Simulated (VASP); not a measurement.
# ScPd (Pm-3m) in VASP: electric field gradients with PBEsol

Aim: the electric field gradients of ScPd with PBEsol.

All numbers are computed with VASP 6.6.1; they aren't measurements. Logs are shortened: lines on timing, memory, paths and dates and some standing lists are left out, and cuts for length are marked.

**1. The cell of the first run**

Symmetry: Pm-3m, No. 221, cubic system. The conventional cell has a = 2.606 Å, b = 2.606 Å, c = 2.606 Å, α = 90.00°, β = 90.00°, γ = 90.00°. Sc (site symmetry m-3m) has 8 Pd at 2.26 Å and 6 Sc at 2.61 Å within 3.0 Å. Within 3.0 Å of Pd (site symmetry m-3m) lie 8 Sc at 2.26 Å and 6 Pd at 2.61 Å.

**2. Electric field gradients, PBEsol (8.85 Å³/atom)**

INCAR reads:

```
SYSTEM = ScPd
  PREC = Accurate
  ENCUT = 520
  EDIFF = 1E-8
  ISMEAR = -1
  SIGMA = 0.05
  LREAL = .FALSE.
  LASPH = .TRUE.
  NELM = 60
  ALGO = Normal
  ISIF = 2
  LWAVE = .FALSE.
  LCHARG = .FALSE.
  GGA = PS
  LEFG = .TRUE.
  NBANDS = 18
```

KPOINTS reads:

```
Automatic mesh
0
G
  11 11 11
  0 0 0
```

POSCAR reads:

```
ScPd
1.0
    2.6057188268      0.0000000000      0.0000000000
    0.0000000000      2.6057188268      0.0000000000
    0.0000000000      0.0000000000      2.6057188268
Sc Pd
1 1
Direct
    0.5000000000      0.5000000000      0.5000000000
    0.0000000000      0.0000000000      0.0000000000
```

Potentials or basis: VASP PAW PBE potentials, release 64 (Sc_sv, Pd).

Run with:

```
$ cat potpaw_PBE.64/Sc_sv/POTCAR potpaw_PBE.64/Pd/POTCAR > POTCAR
$ mpirun -np 1 vasp_std > vasp.out
```

OUTCAR:

```text
SYSTEM = ScPd
   PREC = Accurate
   ENCUT = 520
   EDIFF = 1E-8
   ISMEAR = -1
   LREAL = .FALSE.
   LASPH = .TRUE.
   NELM = 60
   ISIF = 2
   GGA = PS

 ion  position               nearest neighbor table
   1  0.500  0.500  0.500-   2 2.26   2 2.26   2 2.26   2 2.26   2 2.26   2 2.26   2 2.26   2 2.26

   2  0.000  0.000  0.000-   1 2.26   1 2.26   1 2.26   1 2.26   1 2.26   1 2.26   1 2.26   1 2.26

  LATTYP: Found a simple cubic cell.
 ALAT       =     2.6057188268

  Lattice vectors:

 A1 = (   2.6057188268,   0.0000000000,   0.0000000000)
 A2 = (   0.0000000000,   2.6057188268,   0.0000000000)
 A3 = (   0.0000000000,   0.0000000000,   2.6057188268)

Analysis of symmetry for initial positions (statically):
=====================================================================
 Subroutine PRICEL returns:
 Original cell was already a primitive cell.

 Routine SETGRP: Setting up the symmetry group for a
 simple cubic supercell.

 Subroutine GETGRP returns: Found 48 space group operations
 (whereof 48 operations were pure point group operations)
 out of a pool of 48 trial point group operations.

The static configuration has the point symmetry O_h .

Analysis of symmetry for dynamics (positions and initial velocities):
=====================================================================
 Subroutine PRICEL returns:
 Original cell was already a primitive cell.

 Routine SETGRP: Setting up the symmetry group for a
 simple cubic supercell.

 Subroutine GETGRP returns: Found 48 space group operations
 (whereof 48 operations were pure point group operations)
 out of a pool of 48 trial point group operations.

The dynamic configuration has the point symmetry O_h .

 Subroutine INISYM returns: Found 48 space group operations
 (whereof 48 operations are pure point group operations),
 and found     1 'primitive' translations

----------------------------------------------------------------------------------------

                                     Primitive cell

  volume of cell :      17.6922

  direct lattice vectors                    reciprocal lattice vectors
     2.605718827  0.000000000  0.000000000     0.383771261  0.000000000  0.000000000
     0.000000000  2.605718827  0.000000000     0.000000000  0.383771261  0.000000000
     0.000000000  0.000000000  2.605718827     0.000000000  0.000000000  0.383771261

  length of vectors
     2.605718827  2.605718827  2.605718827     0.383771261  0.383771261  0.383771261

  position of ions in fractional coordinates (direct lattice)
     0.500000000  0.500000000  0.500000000
     0.000000000  0.000000000  0.000000000

  ion indices of the primitive-cell ions
   primitive index   ion index
                 1           1
                 2           2

----------------------------------------------------------------------------------------

 KPOINTS: Automatic mesh

Automatic generation of k-mesh.
 Grid dimensions read from file:
 generate k-points for:   11   11   11

 Generating k-lattice:

  Cartesian coordinates                     Fractional coordinates (reciprocal lattice)
     0.034888296  0.000000000  0.000000000     0.090909091  0.000000000  0.000000000
     0.000000000  0.034888296  0.000000000     0.000000000  0.090909091  0.000000000
     0.000000000  0.000000000  0.034888296     0.000000000  0.000000000  0.090909091

  Length of vectors
     0.034888296  0.034888296  0.034888296

  Shift w.r.t. Gamma in fractional coordinates (k-lattice)
     0.000000000  0.000000000  0.000000000

 Subroutine IBZKPT returns following result:
 ===========================================

 Found     56 irreducible k-points:

 Following reciprocal coordinates:
            Coordinates               Weight
  0.000000  0.000000  0.000000      1.000000
  0.090909  0.000000  0.000000      6.000000
  0.181818  0.000000  0.000000      6.000000
  0.272727  0.000000  0.000000      6.000000
  0.363636  0.000000  0.000000      6.000000
  0.454545  0.000000  0.000000      6.000000
[... 16 lines left out ...]
  0.181818  0.090909  0.090909     24.000000
  0.272727  0.090909  0.090909     24.000000
 [... further k-points ...]
   k-points           NKPTS =     56   k-points in BZ     NKDIM =     56   number of bands    NBANDS=     18
   number of dos      NEDOS =    301   number of ions     NIONS =      2
   total plane-waves  NPLWV =   8000
   dimension x,y,z NGX =    20 NGY =   20 NGZ =   20
   dimension x,y,z NGXF=    40 NGYF=   40 NGZF=   40
   ions per type =               1   1
   NGX,Y,Z   is equivalent  to a cutoff of  12.76, 12.76, 12.76 a.u.
   NGXF,Y,Z  is equivalent  to a cutoff of  25.52, 25.52, 25.52 a.u.
 SYSTEM =  ScPd
   PREC   = accura    normal or accurate (medium, high low for compatibility)
   ISTART =      0    job   : 0-new  1-cont  2-samecut
   ICHARG =      2    charge: 1-file 2-atom 10-const
   ISPIN  =      1    spin polarized calculation?
   LNONCOLLINEAR =      F non collinear calculations
   LSORBIT =      F    spin-orbit coupling
   LASPH  =      T    aspherical Exc in radial PAW
   ENCUT  =  520.0 eV  38.22 Ry    6.18 a.u.   4.84  4.84  4.84*2*pi/ulx,y,z
   NELM   =     60;   NELMIN=  2; NELMDL= -5     # of ELM steps
   EDIFF  = 0.1E-07   stopping-criterion for ELM
   LREAL  =      F    real-space projection
   EDIFFG = 0.1E-06   stopping-criterion for IOM
   NSW    =      0    number of steps for IOM
   IBRION =     -1    ionic relax: 0-MD 1-quasi-New 2-CG
   NFREE  =      0    steps in history (QN), initial steepest desc. (CG)
   ISIF   =      2    stress and relaxation
   ISYM   =      2    0-nonsym 1-usesym 2-fastsym
   POTIM  = 0.5000    time-step for ionic-motion
   TEBEG  =    0.0;   TEEND  =   0.0 temperature during run
   PSTRESS=    0.0 pullay stress
   NELECT =      21.0000    total number of electrons
   NUPDOWN=      -1.0000    fix difference up-down
   EMIN   =  10.00;   EMAX   =-10.00  energy-range for DOS
   EFERMI =   0.00;   METHOD = LEGACY
   ISMEAR =    -1;   SIGMA  =   0.05  broadening in eV -4-tet -1-fermi 0-gaus
   EFERMI_NEDOS =   21; number of points for ismear=-14 and -15
   IALGO  =     38    algorithm
   IMIX   =      4    mixing-type and parameters
     AMIX     =   0.40;   BMIX     =  1.00
     AMIX_MAG =   1.60;   BMIX_MAG =  1.00
  volume/ion in A,a.u.               =       8.85        59.70
  Fermi-wavevector in a.u.,A,eV,Ry     =   1.733353  3.275562 40.878881  3.004513
  Thomas-Fermi vector in A             =   2.807356
   LORBIT       =      0    0 simple, 1 ext, 2 COOP (PROOUT), +10 PAW based schemes
   GGA     = PS    functional components
   LHFCALC =     F    Hartree Fock is set to
   AEXX    =    0.0000 exact exchange contribution
   IVDW    =     0    specifies the selected vdW correction
   LEPSILON=     F    determine dielectric tensor
   LRPA    =     F    only Hartree local field effects (RPA)
 non-spin polarized calculation
  energy-cutoff  :      520.00
  volume of cell :       17.69
 maximum number of plane-waves:       491
 NGX is ok and might be reduce to    20
   NGX =  9   NGY =  9   NGZ =  9

 number of electron      21.0000002 magnetization

 Free energy of the ion-electron system (eV)
  ---------------------------------------------------
  ext. energy  EPLUGINS =         0.00000000
  ---------------------------------------------------
  free energy    TOTEN  =        -4.06838527 eV

  energy without entropy =       -4.05727014  energy(sigma->0) =       -4.06282770

 E-fermi :  18.1898     XC(G=0): -16.0132

 val. band max:       18.1667764914   @ k =   0.4545   0.1818   0.0909
 cond. band min:      18.1938189101   @ k =   0.4545   0.2727   0.1818
 fundamental gap:      0.0270424187
 Fermi energy:        18.1897555615

 k-point     1 :       0.0000    0.0000    0.0000
  band No.  band energies     occupation
      1     -30.9665      2.00000
      2      -8.9891      2.00000
      3      -8.9891      2.00000
      4      -8.9891      2.00000
      5       6.6079      2.00000
      6       6.6079      2.00000
[... 10 lines left out ...]
     17      31.8815      0.00000
     18      31.8815      0.00000

 k-point     2 :       0.0909    0.0000    0.0000
  band No.  band energies     occupation
      1     -30.9336      2.00000
      2      -9.1915      2.00000
      3      -8.9948      2.00000
      4      -8.9948      2.00000
      5       6.7188      2.00000
      6       6.9180      2.00000
[... 10 lines left out ...]
     17      32.7982      0.00000
     18      32.7982      0.00000

 k-point     3 :       0.1818    0.0000    0.0000
  band No.  band energies     occupation
      1     -30.8443      2.00000
      2      -9.7082      2.00000
      3      -9.0106      2.00000
      4      -9.0106      2.00000
      5       7.0378      2.00000
      6       7.7779      2.00000
[... 10 lines left out ...]
     17      34.9148      0.00000
     18      34.9148      0.00000

 k-point     4 :       0.2727    0.0000    0.0000
  band No.  band energies     occupation
      1     -30.7255      2.00000
      2     -10.3373      2.00000
      3      -9.0319      2.00000
      4      -9.0319      2.00000
      5       7.5165      2.00000
      6       8.9826      2.00000
[... 10 lines left out ...]
     17      37.5214      0.00000
     18      37.5214      0.00000

 k-point     5 :       0.3636    0.0000    0.0000
  band No.  band energies     occupation
      1     -30.6141      2.00000
      2     -10.8772      2.00000
      3      -9.0520      2.00000
      4      -9.0520      2.00000
      5       8.0469      2.00000
      6      10.1726      2.00000
[... 10 lines left out ...]
     17      39.2078      0.00000
     18      40.0520      0.00000

 k-point     6 :       0.4545    0.0000    0.0000
  band No.  band energies     occupation
      1     -30.5469      2.00000
      2     -11.1838      2.00000
      3      -9.0642      2.00000
      4      -9.0642      2.00000
      5       8.4267      2.00000
      6      10.9004      2.00000
[... 307 lines left out ...]
 k-point    21 :       0.4545    0.4545    0.0000
  band No.  band energies     occupation
      1     -30.3854      2.00000
      2     -10.5193      2.00000
      3     -10.4935      2.00000
      4      -8.7293      2.00000
      5       7.6064      2.00000
      6       8.3754      2.00000
[... 10 lines left out ...]
     17      33.9462      0.00000
     18      33.9804      0.00000

 k-point    22 :       0.0909    0.0909    0.0909
  band No.  band energies     occupation
      1     -30.8721      2.00000
      2      -9.2747      2.00000
      3      -9.1458      2.00000
      4      -9.1458      2.00000
      5       7.2238      2.00000
      6       7.2238      2.00000
[... 10 lines left out ...]
     17      32.6100      0.00000
     18      33.2449      0.00000

 k-point    23 :       0.1818    0.0909    0.0909
  band No.  band energies     occupation
      1     -30.7907      2.00000
      2      -9.6977      2.00000
      3      -9.1838      2.00000
      4      -9.1629      2.00000
      5       7.5011      2.00000
      6       8.0626      2.00000
[... 10 lines left out ...]
     17      34.4994      0.00000
     18      34.6421      0.00000

 k-point    24 :       0.2727    0.0909    0.0909
  band No.  band energies     occupation
      1     -30.6825      2.00000
      2     -10.2850      2.00000
      3      -9.1859      2.00000
      4      -9.1592      2.00000
      5       7.9098      2.00000
      6       9.2205      2.00000
[... 10 lines left out ...]
     17      36.2619      0.00000
     18      36.9663      0.00000

 [... further k-points ...]

------------------------ aborting loop because EDIFF is reached ----------------------------------------

  FORCE on cell =-STRESS in cart. coord.  units (eV):
  Direction    XX          YY          ZZ          XY          YZ          ZX
  --------------------------------------------------------------------------------------
  -------------------------------------------------------------------------------------
  Total       37.7240186     37.7240186     37.7240186     -0.0000000      0.0000000     -0.0000000
  in kB     3416.2203864   3416.2203864   3416.2203864     -0.0000000      0.0000000     -0.0000000
  external PRESSURE =    3416.2203864 kB  Pullay stress =       0.0000000 kB

 VOLUME and BASIS-vectors are now :
 -----------------------------------------------------------------------------
  energy-cutoff  :      520.00
  volume of cell :       17.69
      direct lattice vectors                 reciprocal lattice vectors
     2.605718827  0.000000000  0.000000000     0.383771261  0.000000000  0.000000000
     0.000000000  2.605718827  0.000000000     0.000000000  0.383771261  0.000000000
     0.000000000  0.000000000  2.605718827     0.000000000  0.000000000  0.383771261

 POSITION                                       TOTAL-FORCE (eV/Angst)
 -----------------------------------------------------------------------------------
      1.30286      1.30286      1.30286         0.000000      0.000000      0.000000
      0.00000      0.00000      0.00000         0.000000      0.000000      0.000000
 -----------------------------------------------------------------------------------
    total drift:                               -0.000000      0.000000     -0.000000

  FREE ENERGIE OF THE ION-ELECTRON SYSTEM (eV)
  ---------------------------------------------------
  free  energy   TOTEN  =        -4.0683852725 eV

  energy  without entropy=       -4.0572701365  energy(sigma->0) =       -4.06282770

 Electric field gradients (V/A^2)
---------------------------------------------------------------------
 ion       V_xx      V_yy      V_zz      V_xy      V_xz      V_yz
---------------------------------------------------------------------
   1       0.000     0.000    -0.000     0.000     0.000    -0.000
   2      -0.000    -0.000     0.000     0.000    -0.000     0.000
---------------------------------------------------------------------

 Electric field gradients after diagonalization (V/A^2)
 (convention: |V_zz| > |V_xx| > |V_yy|)
----------------------------------------------------------------------
 ion       V_xx      V_yy      V_zz     asymmetry (V_yy - V_xx)/ V_zz
----------------------------------------------------------------------
   1       0.000     0.000    -0.000       0.163
   2      -0.000    -0.000     0.000       0.025
----------------------------------------------------------------------

           NMR quadrupolar parameters

 Cq : quadrupolar parameter    Cq=e*Q*V_zz/h
 eta: asymmetry parameters     (V_yy - V_xx)/ V_zz
 Q  : nuclear electric quadrupole moment in mb (millibarn)
----------------------------------------------------------------------
 ion       Cq(MHz)       eta       Q (mb)
----------------------------------------------------------------------
   1      -0.000       0.163       1.000
   2       0.000       0.025       1.000
----------------------------------------------------------------------
```

Run time: 17 s. Hardware: 1 thread of Intel Xeon 8259CL, shared host; peak memory 0.14 GiB.

What came out:

```yaml
Free_energy: -4.0684 eV
Pressure: 341.6 GPa
Band_gap_on_the_k_mesh: zero (an odd number of electrons rules out a gap without spin polarisation)
Largest_electric_field_gradient_by_atom: under 0.05 V/Å² on every atom
```

Levels at points of the mesh, in eV from the Fermi level:
```csv
k point,band 6,band 7,band 8,band 9,band 10,band 11,band 12,band 13,band 14,band 15
"(0.00, 0.00, 0.00)",-11.58,-9.00,-6.06,-6.06,-6.06,1.40,1.40,6.27,6.27,6.27
```

Caveat: the cell stands under pressure; the PAW data sets were made with another functional, which shifts forces and pressure a little.

The gap in the log of VASP goes by the Fermi energy; the results here count the filled bands.